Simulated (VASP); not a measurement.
Output of a VASP run:

### OSZICAR
```
...
       N       E                     dE             d eps       ncg     rms          rms(c)
DAV:   1    -0.300644408113E+02   -0.18417E+01   -0.43733E+01  1006   0.515E+01    0.114E+01
DAV:   2    -0.291328984976E+02    0.93154E+00   -0.20250E+01  1139   0.249E+01    0.523E+00
DAV:   3    -0.282166585090E+02    0.91624E+00   -0.56823E+00  1110   0.974E+00    0.242E+00
DAV:   4    -0.281615679252E+02    0.55091E-01   -0.39891E-01   992   0.364E+00    0.696E-01
DAV:   5    -0.281569768597E+02    0.45911E-02   -0.80013E-02  1131   0.139E+00    0.425E-01
DAV:   6    -0.281568328832E+02    0.14398E-03   -0.68813E-03  1218   0.445E-01    0.182E-01
DAV:   7    -0.281569799628E+02   -0.14708E-03   -0.86794E-04  1132   0.158E-01    0.591E-02
DAV:   8    -0.281569593246E+02    0.20638E-04   -0.18727E-04  1283   0.558E-02    0.255E-02
DAV:   9    -0.281569615337E+02   -0.22091E-05   -0.17023E-05  1150   0.177E-02    0.584E-03
DAV:  10    -0.281569610661E+02    0.46754E-06   -0.17823E-06   845   0.700E-03
   2 F= -.28156961E+02 E0= -.28156961E+02  d E =0.657947E-01
       N       E                     dE             d eps       ncg     rms          rms(c)
DAV:   1    -0.289983439191E+02   -0.84138E+00   -0.18165E+01  1006   0.329E+01    0.900E+00
DAV:   2    -0.284582694305E+02    0.54007E+00   -0.48719E+00  1110   0.133E+01    0.258E+00
DAV:   3    -0.282924604204E+02    0.16581E+00   -0.16168E+00  1100   0.514E+00    0.148E+00
DAV:   4    -0.282507086301E+02    0.41752E-01   -0.22576E-01  1094   0.277E+00    0.512E-01
DAV:   5    -0.282510478838E+02   -0.33925E-03   -0.27569E-02  1239   0.929E-01    0.614E-01
DAV:   6    -0.282505342236E+02    0.51366E-03   -0.83765E-03  1153   0.423E-01    0.970E-02
DAV:   7    -0.282504656865E+02    0.68537E-04   -0.16338E-03  1218   0.235E-01    0.390E-02
DAV:   8    -0.282504409236E+02    0.24763E-04   -0.72100E-05  1264   0.441E-02    0.315E-02
DAV:   9    -0.282504376450E+02    0.32786E-05   -0.24089E-05  1233   0.263E-02    0.330E-03
DAV:  10    -0.282504373889E+02    0.25613E-06   -0.46692E-07   748   0.396E-03
   3 F= -.28250437E+02 E0= -.28250437E+02  d E =-.276816E-01
       N       E                     dE             d eps       ncg     rms          rms(c)
DAV:   1    -0.282505290484E+02   -0.91403E-04   -0.21105E-03  1020   0.357E-01    0.948E-02
DAV:   2    -0.282504692323E+02    0.59816E-04   -0.68159E-04  1132   0.154E-01    0.301E-02
DAV:   3    -0.282504447643E+02    0.24468E-04   -0.22379E-04  1122   0.613E-02    0.168E-02
DAV:   4    -0.282504403614E+02    0.44030E-05   -0.25897E-05  1128   0.302E-02    0.414E-03
DAV:   5    -0.282504407733E+02   -0.41198E-06   -0.31423E-06   875   0.941E-03
   4 F= -.28250441E+02 E0= -.28250441E+02  d E =-.276850E-01
       N       E                     dE             d eps       ncg     rms          rms(c)
DAV:   1    -0.282601378443E+02   -0.96975E-02   -0.31066E-01   992   0.393E+00    0.618E-01
DAV:   2    -0.282535050282E+02    0.66328E-02   -0.18640E-02  1020   0.864E-01    0.211E-01
DAV:   3    -0.282522406602E+02    0.12644E-02   -0.34436E-03  1164   0.311E-01    0.116E-01
DAV:   4    -0.282521553782E+02    0.85282E-04   -0.83205E-04  1235   0.162E-01    0.871E-02
DAV:   5    -0.282521081609E+02    0.47217E-04   -0.25516E-04  1223   0.708E-02    0.236E-02
DAV:   6    -0.282521068297E+02    0.13312E-05   -0.25126E-05  1202   0.276E-02    0.538E-03
DAV:   7    -0.282521067013E+02    0.12846E-06   -0.26134E-06  1011   0.702E-03
   5 F= -.28252107E+02 E0= -.28252107E+02  d E =-.166593E-02
```

OUTCAR:
```
------------------------ aborting loop because EDIFF is reached ----------------------------------------
  FORCE on cell =-STRESS in cart. coord.  units (eV):
  Direction    XX          YY          ZZ          XY          YZ          ZX
  --------------------------------------------------------------------------------------
  Total        0.0416413      0.0416413      0.0301528      0.0000000      0.0000000      0.0000000
  in kB        0.5435992      0.5435994      0.3936243      0.0000000      0.0000000      0.0000000
  external PRESSURE =       0.4936077 kB  Pullay stress =       0.0000000 kB
  volume of cell :      122.73
      direct lattice vectors                 reciprocal lattice vectors
     1.650419720 -2.858611234 -0.000000000     0.302953239 -0.174910108  0.000000000
     1.650419720  2.858611234 -0.000000000     0.302953239  0.174910108 -0.000000000
     0.000000000  0.000000000 13.006982248     0.000000000  0.000000000  0.076881784
  FREE ENERGIE OF THE ION-ELECTRON SYSTEM (eV)
  ---------------------------------------------------
  free  energy   TOTEN  =       -28.2521067013 eV

  energy  without entropy=      -28.2521067013  energy(sigma->0) =      -28.25210670

 reached required accuracy - stopping structural energy minimisation
```
(Selected blocks of OUTCAR.)

**POSCAR**
```
MoSe2
1
    1.6356786007    -2.8330788556     0.0000000000
    1.6356786007     2.8330788556    -0.0000000000
   -0.0000000000     0.0000000000    12.9449809166
Mo Se
2 4
Direct
  0.3333330000   0.6666670000   0.2500000000
  0.6666670000   0.3333330000   0.7500000000
  0.3333330000   0.6666670000   0.8788046313
  0.6666670000   0.3333330000   0.3788046313
  0.6666670000   0.3333330000   0.1211953687
  0.3333330000   0.6666670000   0.6211953687
```

Task: Reconstruct the remaining input files.

Result: Several could match; the one computed here: the input of the run itself, optB86b-vdW, plane waves, VASP's PBE PAW potentials (set 64).

INCAR:
```
! general
SYSTEM   = MoSe2
PREC     = Accurate
ENCUT    = 520
LREAL    = .FALSE.
LASPH    = .TRUE.

! electronic loop
EDIFF    = 1E-6
NELM     = 100
ALGO     = Normal
LMAXMIX  = 4

! smearing
ISMEAR   = 0
SIGMA    = 0.05

! functional
GGA      = MK
LUSE_VDW = .TRUE.
AGGAC    = 0.0
PARAM1   = 0.1234
PARAM2   = 1.0

! ions
IBRION   = 2
NSW      = 60
ISIF     = 3
EDIFFG   = -0.02

! output
LWAVE    = .FALSE.
LCHARG   = .FALSE.
```

**KPOINTS**
```
Automatic
0
gamma
7 7 2
```

POTCAR, in this order: Mo_sv Se (PBE.64 set). Program: vasp_std.

Energy and stress use the plane-wave basis of the starting cell.

The compound is MoSe2 in the 2H layered structure. This run relaxes it. Symmetry was kept, so distortions that lower it aren't found. The start is the result of an earlier pass.
